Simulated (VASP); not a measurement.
These are vdW-DF-cx, VASP's PBE PAW potentials (set 64) (plane waves; VASP) values and carry that method's errors.

A VASP calculation is set up with these files.

**INCAR**
```
! general
SYSTEM    =  WC
PREC      =  Accurate
ENCUT     =  520   ! plane-wave cut-off (eV)
LREAL     =  F   ! projection in real space or not
LASPH     =  T
ICHARG    =  11   ! fixed density

! electronic loop
EDIFF     =  1E-7   ! SCF stop (eV)
NELM      =  100
ALGO      =  Normal   ! blocked Davidson
LMAXMIX   =  6   ! l cut-off of mixed one-centre charges

! smearing
ISMEAR    =  0   ! Gaussian
SIGMA     =  0.05   ! width (eV)

! functional
GGA       =  CX
LUSE_VDW  =  T
AGGAC     =  0.0

! output
LWAVE     =  F
LCHARG    =  F
LORBIT    =  11   ! lm-projected
```

**KPOINTS**
```
k-points along high-symmetry lines
10
Line-mode
Reciprocal
  0.000000   0.000000   0.000000 ! GAMMA
  0.500000  -0.000000   0.000000 ! M

  0.500000  -0.000000   0.000000 ! M
  0.333333   0.333333   0.000000 ! K

  0.333333   0.333333   0.000000 ! K
  0.000000   0.000000   0.000000 ! GAMMA

  0.000000   0.000000   0.000000 ! GAMMA
  0.000000   0.000000   0.500000 ! A

  0.000000   0.000000   0.500000 ! A
  0.500000  -0.000000   0.500000 ! L

  0.500000  -0.000000   0.500000 ! L
  0.333333   0.333333   0.500000 ! H

  0.333333   0.333333   0.500000 ! H
  0.000000   0.000000   0.500000 ! A

  0.500000  -0.000000   0.500000 ! L
  0.500000  -0.000000   0.000000 ! M

  0.333333   0.333333   0.500000 ! H
  0.333333   0.333333   0.000000 ! K
```

**POSCAR**
```
WC
1
    1.4540953347    -2.5185670735     0.0000000000
    1.4540953347     2.5185670735     0.0000000000
   -0.0000000000     0.0000000000     2.8382549886
W C
1 1
Direct
  0.0000000000   0.0000000000   0.0000000000
  0.3333330000   0.6666670000   0.5000000000
```

POTCAR, in this order: W_sv C (PBE.64 set). Program: vasp_std. Read from the step before: CHGCAR.

Output of the run:

### OSZICAR
```
       N       E                     dE             d eps       ncg     rms          rms(c)
DAV:   1     0.115879261054E+03    0.11588E+03   -0.99550E+03  2348   0.155E+03
DAV:   2    -0.145195777064E+02   -0.13040E+03   -0.12682E+03  2645   0.385E+02
DAV:   3    -0.180446793250E+02   -0.35251E+01   -0.34404E+01  2906   0.575E+01
DAV:   4    -0.180787630411E+02   -0.34084E-01   -0.34055E-01  2538   0.587E+00
DAV:   5    -0.180791793264E+02   -0.41629E-03   -0.41620E-03  2748   0.576E-01
DAV:   6    -0.180791842422E+02   -0.49158E-05   -0.49151E-05  2570   0.742E-02
DAV:   7    -0.180791843584E+02   -0.11620E-06   -0.11645E-06  2794   0.106E-02
DAV:   8    -0.180791843593E+02   -0.90722E-09   -0.26070E-08  1810   0.169E-03
   1 F= -.18079184E+02 E0= -.18078289E+02  d E =-.179017E-02
```

**OUTCAR**
```
 val. band max:       11.2056799658   @ k =   0.0000   0.0000   0.1667

 cond. band min:      11.2246451077   @ k =   0.5000   0.0000   0.5000



 k-point     1 :       0.0000    0.0000    0.0000
  band No.  band energies     occupation
      1     -63.0593      2.00000
      2     -27.0352      2.00000
      3     -26.9337      2.00000
      4     -26.9337      2.00000
      5      -3.4593      2.00000
      6       6.6366      2.00000
      7       7.6218      2.00000
      8       7.6218      2.00000
      9      11.0580      1.99999
     10      14.1504      0.00000
     11      14.1504      0.00000
     12      16.5669      0.00000
     13      16.5669      0.00000

 k-point     2 :       0.0556    0.0000    0.0000
  band No.  band energies     occupation
      1     -63.0576      2.00000
      2     -27.0319      2.00000
      3     -26.9595      2.00000
      4     -26.9395      2.00000
      5      -3.3777      2.00000
      6       6.6690      2.00000
      7       7.5000      2.00000
      8       7.6981      2.00000
      9      10.7984      2.00000
     10      14.1209      0.00000
     11      14.4375      0.00000
     12      16.3929      0.00000
     13      16.5081      0.00000

 k-point     3 :       0.1111    0.0000    0.0000
  band No.  band energies     occupation
      1     -63.0526      2.00000
      2     -27.0332      2.00000
      3     -27.0224      2.00000
      4     -26.9563      2.00000
      5      -3.1392      2.00000
      6       6.6494      2.00000
      7       7.2930      2.00000
      8       7.9212      2.00000
      9      10.2180      2.00000
     10      14.0370      0.00000
     11      15.0896      0.00000
     12      15.9431      0.00000
     13      16.3476      0.00000

 k-point     4 :       0.1667    0.0000    0.0000
  band No.  band energies     occupation
      1     -63.0449      2.00000
      2     -27.1447      2.00000
      3     -27.0078      2.00000
      4     -26.9818      2.00000
...
```

The density is held fixed in this step, so its total energy and stress have no physical meaning. Unless said otherwise, spin-orbit coupling is left out, though it shifts the bands of the heavy elements here.

The compound is WC in the wc structure. It was relaxed first. It is a metal in this calculation: the lines "val. band max" and "cond. band min" don't mark the edges of a band gap.
